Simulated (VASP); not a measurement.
All values below come from TPSS meta-GGA, VASP's PBE PAW potentials (set 64) (plane waves; VASP).

Input for VASP

### KPOINTS
```
kpoints
0
G
14 14 14
0 0 0
```

INCAR:
```
! general
SYSTEM   =  NbN
PREC     =  Accurate
ENCUT    =  520   ! plane-wave cut-off (eV)
LREAL    =  .FALSE.   ! projection in real space or not
LASPH    =  .TRUE.   ! aspherical one-centre terms

! electronic loop
EDIFF    =  1E-7
NELM     =  100
ALGO     =  Normal
LMAXMIX  =  4   ! l cut-off of mixed one-centre charges
LMIXTAU  =  .TRUE.

! smearing
ISMEAR   =  1
SIGMA    =  0.1   ! width (eV)

! functional
METAGGA  =  TPSS

! ions
ISIF     =  2   ! forces and stress, cell fixed

! output
LWAVE    =  .FALSE.
LCHARG   =  .FALSE.
```

POSCAR:
```
NbN
1
    0.0000000000     2.2091557534     2.2091557534
    2.2091557534     0.0000000000     2.2091557534
    2.2091557534     2.2091557534     0.0000000000
Nb N
1 1
Direct
  0.0000000000   0.0000000000   0.0000000000
  0.5000000000   0.5000000000   0.5000000000
```

POTCAR, in this order: Nb_sv N (PBE.64 set). Program: vasp_std.

Output

### OUTCAR
```
 ion  position               nearest neighbor table
   1  0.000  0.000  0.000-   2 2.21   2 2.21   2 2.21   2 2.21   2 2.21   2 2.21
   2  0.500  0.500  0.500-   1 2.21   1 2.21   1 2.21   1 2.21   1 2.21   1 2.21
  LATTYP: Found a face centered cubic cell.
 ALAT       =     4.4183115068
 Subroutine PRICEL returns:
 Original cell was already a primitive cell.
 Subroutine GETGRP returns: Found 48 space group operations
The static configuration has the point symmetry O_h .
The dynamic configuration has the point symmetry O_h .
 Subroutine INISYM returns: Found 48 space group operations
 Subroutine IBZKPT returns following result:
 Found    104 irreducible k-points:

 Following reciprocal coordinates:
            Coordinates               Weight
  0.000000  0.000000  0.000000      1.000000
  0.071429  0.000000  0.000000      8.000000
  0.142857  0.000000  0.000000      8.000000
  0.214286  0.000000  0.000000      8.000000
  0.285714  0.000000  0.000000      8.000000
  0.357143  0.000000  0.000000      8.000000
  0.428571  0.000000  0.000000      8.000000
  0.500000  0.000000  0.000000      4.000000
  0.071429  0.071429  0.000000      6.000000
  0.142857  0.071429  0.000000     24.000000
  0.214286  0.071429  0.000000     24.000000
  0.285714  0.071429  0.000000     24.000000
  0.357143  0.071429  0.000000     24.000000
  0.428571  0.071429  0.000000     24.000000
  0.500000  0.071429  0.000000     24.000000
 -0.428571  0.071429  0.000000     24.000000
 -0.357143  0.071429  0.000000     24.000000
 -0.285714  0.071429  0.000000     24.000000
 -0.214286  0.071429  0.000000     24.000000
 -0.142857  0.071429  0.000000     24.000000
 -0.071429  0.071429  0.000000     12.000000
  0.142857  0.142857  0.000000      6.000000
  0.214286  0.142857  0.000000     24.000000
  0.285714  0.142857  0.000000     24.000000
  0.357143  0.142857  0.000000     24.000000
  0.428571  0.142857  0.000000     24.000000
  0.500000  0.142857  0.000000     24.000000
 -0.428571  0.142857  0.000000     24.000000
 -0.357143  0.142857  0.000000     24.000000
 -0.285714  0.142857  0.000000     24.000000
 -0.214286  0.142857  0.000000     24.000000
 -0.142857  0.142857  0.000000     12.000000
  0.214286  0.214286  0.000000      6.000000
  0.285714  0.214286  0.000000     24.000000
  0.357143  0.214286  0.000000     24.000000
  0.428571  0.214286  0.000000     24.000000
  0.500000  0.214286  0.000000     24.000000
 -0.428571  0.214286  0.000000     24.000000
 -0.357143  0.214286  0.000000     24.000000
 -0.285714  0.214286  0.000000     24.000000
   k-points           NKPTS =    104   k-points in BZ     NKDIM =    104   number of bands    NBANDS=     13
   number of dos      NEDOS =    301   number of ions     NIONS =      2
   total plane-waves  NPLWV =  13824
   dimension x,y,z NGX =    24 NGY =   24 NGZ =   24
   dimension x,y,z NGXF=    48 NGYF=   48 NGZF=   48
   ions per type =               1   1
   PREC   = accura    normal or accurate (medium, high low for compatibility)
   ISTART =      0    job   : 0-new  1-cont  2-samecut
   ICHARG =      2    charge: 1-file 2-atom 10-const
   ISPIN  =      1    spin polarized calculation?
   LNONCOLLINEAR =      F non collinear calculations
   LSORBIT =      F    spin-orbit coupling
   INIWAV =      1    electr: 0-lowe 1-rand  2-diag
   ENCUT  =  520.0 eV  38.22 Ry    6.18 a.u.   5.81  5.81  5.81*2*pi/ulx,y,z
   NELM   =    100;   NELMIN=  2; NELMDL= -5     # of ELM steps
   EDIFF  = 0.1E-06   stopping-criterion for ELM
   LREAL  =      F    real-space projection
   NLSPLINE    = F    spline interpolate recip. space projectors
   LMAXMIX     =    4 max onsite mixed and CHGCAR
...
```

**OSZICAR**
```
       N       E                     dE             d eps       ncg     rms          rms(c)
DAV:   1     0.175130340290E+03    0.17513E+03   -0.10721E+04  2704   0.149E+03
DAV:   2    -0.604159573016E+01   -0.18117E+03   -0.17502E+03  3067   0.500E+02
DAV:   3    -0.144976236690E+02   -0.84560E+01   -0.82306E+01  3694   0.965E+01
DAV:   4    -0.147421921222E+02   -0.24457E+00   -0.24389E+00  3319   0.182E+01
DAV:   5    -0.147495589202E+02   -0.73668E-02   -0.73649E-02  3957   0.260E+00    0.198E+01
DAV:   6    -0.306939257941E+02   -0.15944E+02   -0.52235E+01  5267   0.822E+01    0.501E+00
DAV:   7    -0.311506882627E+02   -0.45676E+00   -0.10244E+00  3139   0.130E+01    0.278E+00
DAV:   8    -0.308774165433E+02    0.27327E+00   -0.80491E-01  3249   0.779E+00    0.117E+00
DAV:   9    -0.310647056537E+02   -0.18729E+00   -0.60838E-02  3423   0.313E+00    0.869E-01
DAV:  10    -0.311810222863E+02   -0.11632E+00   -0.23478E-01  3229   0.433E+00    0.482E-01
DAV:  11    -0.312180763582E+02   -0.37054E-01   -0.25363E-02  3145   0.185E+00    0.208E-01
DAV:  12    -0.312181750936E+02   -0.98735E-04   -0.23806E-03  3567   0.559E-01    0.129E-01
DAV:  13    -0.312184756163E+02   -0.30052E-03   -0.17940E-04  4474   0.132E-01    0.915E-02
DAV:  14    -0.312189338905E+02   -0.45827E-03   -0.27224E-04  3783   0.178E-01    0.231E-02
DAV:  15    -0.312189680770E+02   -0.34186E-04   -0.20108E-05  3556   0.551E-02    0.178E-02
DAV:  16    -0.312189666290E+02    0.14481E-05   -0.22383E-06  4299   0.164E-02    0.105E-02
DAV:  17    -0.312189685836E+02   -0.19546E-05   -0.31974E-06  3289   0.158E-02    0.452E-03
DAV:  18    -0.312189686970E+02   -0.11344E-06   -0.19100E-07  2645   0.624E-03    0.323E-03
DAV:  19    -0.312189685052E+02    0.19182E-06   -0.39038E-07  3068   0.663E-03    0.482E-04
DAV:  20    -0.312189684912E+02    0.13964E-07   -0.26014E-08  1497   0.222E-03
   1 F= -.31218968E+02 E0= -.31218863E+02  d E =-.314994E-03
```

OUTCAR:
```
------------------------ aborting loop because EDIFF is reached ----------------------------------------
  FORCE on cell =-STRESS in cart. coord.  units (eV):
  Direction    XX          YY          ZZ          XY          YZ          ZX
  --------------------------------------------------------------------------------------
  Total        0.0087488      0.0087488      0.0087488     -0.0000000     -0.0000000      0.0000000
  in kB        0.6500585      0.6500585      0.6500585     -0.0000000     -0.0000000      0.0000000
  external PRESSURE =       0.6500585 kB  Pullay stress =       0.0000000 kB
  volume of cell :       21.56
      direct lattice vectors                 reciprocal lattice vectors
     0.000000000  2.209155753  2.209155753    -0.226330805  0.226330805  0.226330805
     2.209155753  0.000000000  2.209155753     0.226330805 -0.226330805  0.226330805
     2.209155753  2.209155753  0.000000000     0.226330805  0.226330805 -0.226330805
 POSITION                                       TOTAL-FORCE (eV/Angst)
 -----------------------------------------------------------------------------------
      0.00000      0.00000      0.00000        -0.000000     -0.000000     -0.000000
      2.20916      2.20916      2.20916         0.000000      0.000000      0.000000
 -----------------------------------------------------------------------------------
    total drift:                                0.000000     -0.000000     -0.000000
  FREE ENERGIE OF THE ION-ELECTRON SYSTEM (eV)
  ---------------------------------------------------
  free  energy   TOTEN  =       -31.2189684912 eV

  energy  without entropy=      -31.2186534970  energy(sigma->0) =      -31.21886349
```
(Selected blocks of OUTCAR.)

The compound is NbN in the rock salt structure, the cubic δ form, which competes with hexagonal ones. It was relaxed first. VASP warned that the highest band is occupied, so more bands are needed.
